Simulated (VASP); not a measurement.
# Ti4NO3 (a cell with a defect) in VASP: relaxation of cell and atoms with LDA

Aim: the relaxation of cell and atoms of Ti4NO3 (a cell with a defect) with LDA.

Program: VASP 6.6.1. These are calculated values, not measurements. Logs are shortened: lines on timing, memory, paths and dates and some standing lists are left out, and cuts for length are marked.

### 1 The crystal as given

The cell holds a defect, 8 atoms: a = 4.240 Å, b = 4.240 Å, c = 4.240 Å, α = 90.00°, β = 90.00°, γ = 90.00°.

The cell was built by a generator and needn't be a form met in nature.

### 2 Relaxation of cell and atoms, LDA

Contents of INCAR:

```
SYSTEM = Ti4NO3
PREC = Accurate
ENCUT = 600
EDIFF = 1E-6
ISMEAR = 1
SIGMA = 0.2
LREAL = .FALSE.
LASPH = .TRUE.
NELM = 100
ALGO = Fast
ISIF = 3
LWAVE = .FALSE.
LCHARG = .FALSE.
IBRION = 2
NSW = 40
EDIFFG = -0.01
KPAR = 4
```

Contents of KPOINTS:

```
Automatic mesh
0
G
  10 10 10
  0 0 0
```

Contents of POSCAR:

```
Ti4NO3
1.0
    4.2400000000      0.0000000000      0.0000000000
    0.0000000000      4.2400000000      0.0000000000
    0.0000000000      0.0000000000      4.2400000000
Ti N O
4 1 3
Direct
    0.0000000000      0.0000000000      0.0000000000
    0.0000000000      0.5000000000      0.5000000000
    0.5000000000      0.0000000000      0.5000000000
    0.5000000000      0.5000000000      0.0000000000
    0.5000000000      0.5000000000      0.5000000000
    0.5000000000      0.0000000000      0.0000000000
    0.0000000000      0.5000000000      0.0000000000
    0.0000000000      0.0000000000      0.5000000000
```

Potentials or basis: VASP PAW LDA potentials, release 64 (Ti_sv, N, O).

Run with:

```bash
cat potpaw_LDA.64/Ti_sv/POTCAR potpaw_LDA.64/N/POTCAR potpaw_LDA.64/O/POTCAR > POTCAR
mpirun -np 4 vasp_std > vasp.out
```

OUTCAR:

```text
SYSTEM = Ti4NO3
   PREC = Accurate
   ENCUT = 600
   EDIFF = 1E-6
   ISMEAR = 1
   LREAL = .FALSE.
   LASPH = .TRUE.
   NELM = 100
   ISIF = 3
   IBRION = 2
   NSW = 40
   EDIFFG = -0.01

 ion  position               nearest neighbor table
   1  0.000  0.000  0.000-   6 2.12   7 2.12   8 2.12   8 2.12   7 2.12   6 2.12
   2  0.000  0.500  0.500-   5 2.12   7 2.12   8 2.12   7 2.12   8 2.12   5 2.12
   3  0.500  0.000  0.500-   5 2.12   6 2.12   8 2.12   6 2.12   5 2.12   8 2.12
   4  0.500  0.500  0.000-   5 2.12   6 2.12   7 2.12   5 2.12   6 2.12   7 2.12
   5  0.500  0.500  0.500-   2 2.12   3 2.12   4 2.12   4 2.12   3 2.12   2 2.12
   6  0.500  0.000  0.000-   1 2.12   3 2.12   4 2.12   3 2.12   4 2.12   1 2.12
   7  0.000  0.500  0.000-   1 2.12   2 2.12   4 2.12   2 2.12   1 2.12   4 2.12
   8  0.000  0.000  0.500-   1 2.12   2 2.12   3 2.12   1 2.12   2 2.12   3 2.12

  LATTYP: Found a simple cubic cell.
 ALAT       =     4.2400000000

  Lattice vectors:

 A1 = (   4.2400000000,   0.0000000000,   0.0000000000)
 A2 = (   0.0000000000,   4.2400000000,   0.0000000000)
 A3 = (   0.0000000000,   0.0000000000,   4.2400000000)

Analysis of symmetry for initial positions (statically):
=====================================================================
 Subroutine PRICEL returns:
 Original cell was already a primitive cell.

 Routine SETGRP: Setting up the symmetry group for a
 simple cubic supercell.

 Subroutine GETGRP returns: Found 48 space group operations
 (whereof 48 operations were pure point group operations)
 out of a pool of 48 trial point group operations.

The static configuration has the point symmetry O_h .

Analysis of symmetry for dynamics (positions and initial velocities):
=====================================================================
 Subroutine PRICEL returns:
 Original cell was already a primitive cell.

 Routine SETGRP: Setting up the symmetry group for a
 simple cubic supercell.

 Subroutine GETGRP returns: Found 48 space group operations
 (whereof 48 operations were pure point group operations)
 out of a pool of 48 trial point group operations.

The dynamic configuration has the point symmetry O_h .

 Subroutine INISYM returns: Found 48 space group operations
 (whereof 48 operations are pure point group operations),
 and found     1 'primitive' translations

----------------------------------------------------------------------------------------

                                     Primitive cell

  volume of cell :      76.2250

  direct lattice vectors                    reciprocal lattice vectors
     4.240000000  0.000000000  0.000000000     0.235849057  0.000000000  0.000000000
     0.000000000  4.240000000  0.000000000     0.000000000  0.235849057  0.000000000
     0.000000000  0.000000000  4.240000000     0.000000000  0.000000000  0.235849057

  length of vectors
     4.240000000  4.240000000  4.240000000     0.235849057  0.235849057  0.235849057

  position of ions in fractional coordinates (direct lattice)
     0.000000000  0.000000000  0.000000000
     0.000000000  0.500000000  0.500000000
     0.500000000  0.000000000  0.500000000
     0.500000000  0.500000000  0.000000000
     0.500000000  0.500000000  0.500000000
     0.500000000  0.000000000  0.000000000
     0.000000000  0.500000000  0.000000000
     0.000000000  0.000000000  0.500000000

  ion indices of the primitive-cell ions
   primitive index   ion index
                 1           1
                 2           2
                 3           3
                 4           4
                 5           5
                 6           6
                 7           7
                 8           8

----------------------------------------------------------------------------------------

 KPOINTS: Automatic mesh

Automatic generation of k-mesh.
 Grid dimensions read from file:
 generate k-points for:   10   10   10

 Generating k-lattice:

  Cartesian coordinates                     Fractional coordinates (reciprocal lattice)
     0.023584906  0.000000000  0.000000000     0.100000000  0.000000000  0.000000000
     0.000000000  0.023584906  0.000000000     0.000000000  0.100000000  0.000000000
     0.000000000  0.000000000  0.023584906     0.000000000  0.000000000  0.100000000

  Length of vectors
     0.023584906  0.023584906  0.023584906

  Shift w.r.t. Gamma in fractional coordinates (k-lattice)
     0.000000000  0.000000000  0.000000000

 Subroutine IBZKPT returns following result:
 ===========================================

 Found     56 irreducible k-points:

 Following reciprocal coordinates:
            Coordinates               Weight
  0.000000  0.000000  0.000000      1.000000
  0.100000  0.000000  0.000000      6.000000
  0.200000  0.000000  0.000000      6.000000
  0.300000  0.000000  0.000000      6.000000
  0.400000  0.000000  0.000000      6.000000
  0.500000  0.000000  0.000000      3.000000
[... 16 lines left out ...]
  0.200000  0.100000  0.100000     24.000000
  0.300000  0.100000  0.100000     24.000000
 [... further k-points ...]
   k-points           NKPTS =     56   k-points in BZ     NKDIM =     56   number of bands    NBANDS=     42
   number of dos      NEDOS =    301   number of ions     NIONS =      8
   total plane-waves  NPLWV =  46656
   dimension x,y,z NGX =    36 NGY =   36 NGZ =   36
   dimension x,y,z NGXF=    72 NGYF=   72 NGZF=   72
   ions per type =               4   1   3
   NGX,Y,Z   is equivalent  to a cutoff of  14.12, 14.12, 14.12 a.u.
   NGXF,Y,Z  is equivalent  to a cutoff of  28.23, 28.23, 28.23 a.u.
 SYSTEM =  Ti4NO3
   PREC   = accura    normal or accurate (medium, high low for compatibility)
   ISTART =      0    job   : 0-new  1-cont  2-samecut
   ICHARG =      2    charge: 1-file 2-atom 10-const
   ISPIN  =      1    spin polarized calculation?
   LNONCOLLINEAR =      F non collinear calculations
   LSORBIT =      F    spin-orbit coupling
   LASPH  =      T    aspherical Exc in radial PAW
   ENCUT  =  600.0 eV  44.10 Ry    6.64 a.u.   8.47  8.47  8.47*2*pi/ulx,y,z
   NELM   =    100;   NELMIN=  2; NELMDL= -5     # of ELM steps
   EDIFF  = 0.1E-05   stopping-criterion for ELM
   LREAL  =      F    real-space projection
   EDIFFG = -.1E-01   stopping-criterion for IOM
   NSW    =     40    number of steps for IOM
   IBRION =      2    ionic relax: 0-MD 1-quasi-New 2-CG
   NFREE  =      1    steps in history (QN), initial steepest desc. (CG)
   ISIF   =      3    stress and relaxation
   ISYM   =      2    0-nonsym 1-usesym 2-fastsym
   POTIM  = 0.5000    time-step for ionic-motion
   TEBEG  =    0.0;   TEEND  =   0.0 temperature during run
   PSTRESS=    0.0 pullay stress
   NELECT =      71.0000    total number of electrons
   NUPDOWN=      -1.0000    fix difference up-down
   EMIN   =  10.00;   EMAX   =-10.00  energy-range for DOS
   EFERMI =   0.00;   METHOD = LEGACY
   ISMEAR =     1;   SIGMA  =   0.20  broadening in eV -4-tet -1-fermi 0-gaus
   EFERMI_NEDOS =   21; number of points for ismear=-14 and -15
   IALGO  =     68    algorithm
   IMIX   =      4    mixing-type and parameters
     AMIX     =   0.40;   BMIX     =  1.00
     AMIX_MAG =   1.60;   BMIX_MAG =  1.00
  volume/ion in A,a.u.               =       9.53        64.30
  Fermi-wavevector in a.u.,A,eV,Ry     =   1.598804  3.021301 34.778840  2.556173
  Thomas-Fermi vector in A             =   2.696196
   LORBIT       =      0    0 simple, 1 ext, 2 COOP (PROOUT), +10 PAW based schemes
   GGA     = CA    functional components
   LHFCALC =     F    Hartree Fock is set to
   AEXX    =    0.0000 exact exchange contribution
   IVDW    =     0    specifies the selected vdW correction
   LEPSILON=     F    determine dielectric tensor
   LRPA    =     F    only Hartree local field effects (RPA)
 conjugate gradient relaxation of ions
 non-spin polarized calculation
 RMM-DIIS sequential band-by-band and
 Methfessel and Paxton  Order N= 1 SIGMA  =   0.20
  energy-cutoff  :      600.00
  volume of cell :       76.23
 maximum number of plane-waves:      2562
 NGX is ok and might be reduce to    36
   NGX = 17   NGY = 17   NGZ = 17

--------------------------------------- Ionic step        1  -------------------------------------------

 number of electron      71.0000009 magnetization

 Free energy of the ion-electron system (eV)
  ---------------------------------------------------
  ext. energy  EPLUGINS =         0.00000000
  ---------------------------------------------------
  free energy    TOTEN  =       -79.93041109 eV

  energy without entropy =      -79.92794855  energy(sigma->0) =      -79.92959024

------------------------ aborting loop because EDIFF is reached ----------------------------------------

  FORCE on cell =-STRESS in cart. coord.  units (eV):
  Direction    XX          YY          ZZ          XY          YZ          ZX
  --------------------------------------------------------------------------------------
  -------------------------------------------------------------------------------------
  Total       -4.8415464     -4.8415464     -4.8415464      0.0000000     -0.0000000      0.0000000
  in kB     -101.7646886   -101.7646886   -101.7646886      0.0000000     -0.0000000      0.0000000
  external PRESSURE =    -101.7646886 kB  Pullay stress =       0.0000000 kB
[... 111 lines left out ...]
  energy  without entropy=      -80.0252648501  energy(sigma->0) =      -80.02649282

--------------------------------------- Ionic step        4  -------------------------------------------

 number of electron      71.0000001 magnetization

 Free energy of the ion-electron system (eV)
  ---------------------------------------------------
  ext. energy  EPLUGINS =         0.00000000
  ---------------------------------------------------
  free energy    TOTEN  =       -80.02712086 eV

  energy without entropy =      -80.02529419  energy(sigma->0) =      -80.02651197

 E-fermi :  12.3781     XC(G=0): -13.5919

 val. band max:       12.3456541206   @ k =   0.4000   0.3000   0.2000
 cond. band min:      12.3814306825   @ k =   0.3000   0.1000   0.0000
 fundamental gap:      0.0357765619
 Fermi energy:        12.3780602529

 k-point     1 :       0.0000    0.0000    0.0000
  band No.  band energies     occupation
      1     -44.9947      2.00000
      2     -44.8354      2.00000
      3     -44.7606      2.00000
      4     -44.7606      2.00000
      5     -21.9957      2.00000
      6     -21.9957      2.00000
[... 1069 lines left out ...]
     41      13.8280     -0.00000
     42      13.9177     -0.00000

 [... further k-points ...]
[... 5 lines left out ...]
  --------------------------------------------------------------------------------------
  -------------------------------------------------------------------------------------
  Total        0.0337429      0.0337429      0.0337429     -0.0000000     -0.0000000     -0.0000000
  in kB        0.7379727      0.7379727      0.7379727     -0.0000000     -0.0000000     -0.0000000
  external PRESSURE =       0.7379727 kB  Pullay stress =       0.0000000 kB
[... 23 lines left out ...]
  FREE ENERGIE OF THE ION-ELECTRON SYSTEM (eV)
  ---------------------------------------------------
  free  energy   TOTEN  =       -80.0271208578 eV

  energy  without entropy=      -80.0252941912  energy(sigma->0) =      -80.02651197

 reached required accuracy - stopping structural energy minimisation
```

Wall time 3.4 min (4 MPI ranks of Intel Xeon 6975P-C (Granite Rapids), shared host); peak memory 0.29 GiB.

What came out:

```yaml
Free_energy: -80.0271 eV
Relaxed_volume: 9.16 Å³/atom
Relaxed_cell: a = 4.184 Å, b = 4.184 Å, c = 4.184 Å, α = 90.00°, β = 90.00°, γ = 90.00°
Space_group_after_relaxing_to_0.05_Å: Pm-3m (No. 221)
Energy_gained_by_relaxing: 12.1 meV/atom
Ionic_steps: 4
Pressure_after_relaxing: 0.1 GPa
Band_gap_on_the_k_mesh: none (metal or under the smearing width)
```

Step by step:
| step | energy change (eV) | largest force (eV/Å) | pressure (GPa) | volume (Å³) |
| --- | --- | --- | --- | --- |
| 1 | 0.0000 | 0.0000 | -10.18 | 76.23 |
| 2 | 0.0676 | 0.0000 | 15.55 | 69.74 |
| 3 | -0.0967 | 0.0000 | -0.21 | 73.32 |
| 4 | -0.0967 | 0.0000 | 0.07 | 73.26 |

Final structure:
```
Ti N O
1.0
     4.18425    0.00000    0.00000
     0.00000    4.18425    0.00000
     0.00000    0.00000    4.18425
Ti N O
4 1 3
Direct
  0.00000 0.00000 0.00000
  0.00000 0.50000 0.50000
  0.50000 0.00000 0.50000
  0.50000 0.50000 0.00000
  0.50000 0.50000 0.50000
  0.50000 0.00000 0.00000
  0.00000 0.50000 0.00000
  0.00000 0.00000 0.50000
```

Levels at points of the mesh, in eV from the Fermi level:
```
           k point  band 32  band 33  band 34  band 35  band 36  band 37  band 38  band 39  band 40  band 41
(0.00, 0.00, 0.00)    -3.76    -3.60    -3.60    -3.60    -1.08    -1.08    -1.08     0.23     0.23     1.39
(0.50, 0.00, 0.00)    -4.51    -2.67    -2.52    -0.21    -0.21     0.09     0.09     0.73     0.86     1.12
(0.50, 0.50, 0.00)    -5.51     0.14     0.14     0.15     0.58     0.60     0.61     0.68     1.02     1.16
(0.50, 0.50, 0.50)    -6.49     1.04     1.11     1.11     1.11     1.28     1.29     1.37     1.37     1.38
```

Caveat: an odd number of electrons without spin polarisation forces a metal; a magnetic or distorted state may lie lower; semilocal functionals often make such compounds metallic where correlation or magnetic order opens a gap, which also shifts bond lengths.
